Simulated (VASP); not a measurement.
Computed with r2SCAN meta-GGA, VASP's PBE PAW potentials (set 64) (plane waves; VASP).

A VASP calculation is set up with these files.

KPOINTS:
```
kpoints
0
G
 13 13 13
0 0 0
```

### INCAR
```
SYSTEM=Pd
PREC=Accurate; ENCUT=400; LREAL=.FALSE.
LASPH=.TRUE.
EDIFF=1E-6; NELM=100; ALGO=Normal
LMAXMIX=4; LMIXTAU=.TRUE.
ISMEAR=1; SIGMA=0.1
METAGGA=R2SCAN
IBRION=2; NSW=60; ISIF=3
EDIFFG=-0.01
LWAVE=.FALSE.; LCHARG=.FALSE.
```

### POSCAR
```
Pd
1
    2.5448900000     0.0000000000     0.0000000000
    0.0000000000     2.5448900000     0.0000000000
    0.0000000000     0.0000000000     2.5448900000
Pd
1
Direct
  0.0000000000   0.0000000000   0.0000000000
```

POTCAR, in this order: Pd (PBE.64 set). Program: vasp_std.

Energy and stress use the plane-wave basis of the starting cell.

**Question.** Predict the energy per atom (σ→0), volume per atom, band gap (on the k-mesh).

**Answer.** 
| Quantity | Value |
|---|---|
| energy per atom (σ→0) | -22.461 eV/atom |
| band gap (on the k-mesh) | none (metal, semimetal or under 0.01 eV) |
| volume per atom | 17.31 Å³/atom |

**OSZICAR**
```
...
DAV:   3    -0.224552667492E+02   -0.13117E-01   -0.55416E-02  1592   0.187E+00    0.589E-01
DAV:   4    -0.224549254894E+02    0.34126E-03   -0.95787E-02  1558   0.202E+00    0.512E-01
DAV:   5    -0.224609242956E+02   -0.59988E-02   -0.22008E-02  1522   0.122E+00    0.137E-01
DAV:   6    -0.224608069642E+02    0.11733E-03   -0.40150E-04  1655   0.143E-01    0.121E-01
DAV:   7    -0.224612124804E+02   -0.40552E-03   -0.98335E-04  1542   0.253E-01    0.450E-02
DAV:   8    -0.224612299430E+02   -0.17463E-04   -0.20315E-04  1588   0.108E-01    0.803E-03
DAV:   9    -0.224612307431E+02   -0.80015E-06   -0.35416E-06  2127   0.180E-02
   3 F= -.22461231E+02 E0= -.22461083E+02  d E =-.189687E-01
```

The structure was generated: Pd was put into the simple-cubic type (Pm-3m), which need not be its known phase. This run relaxes it. Symmetry was kept, so distortions that lower it aren't found.
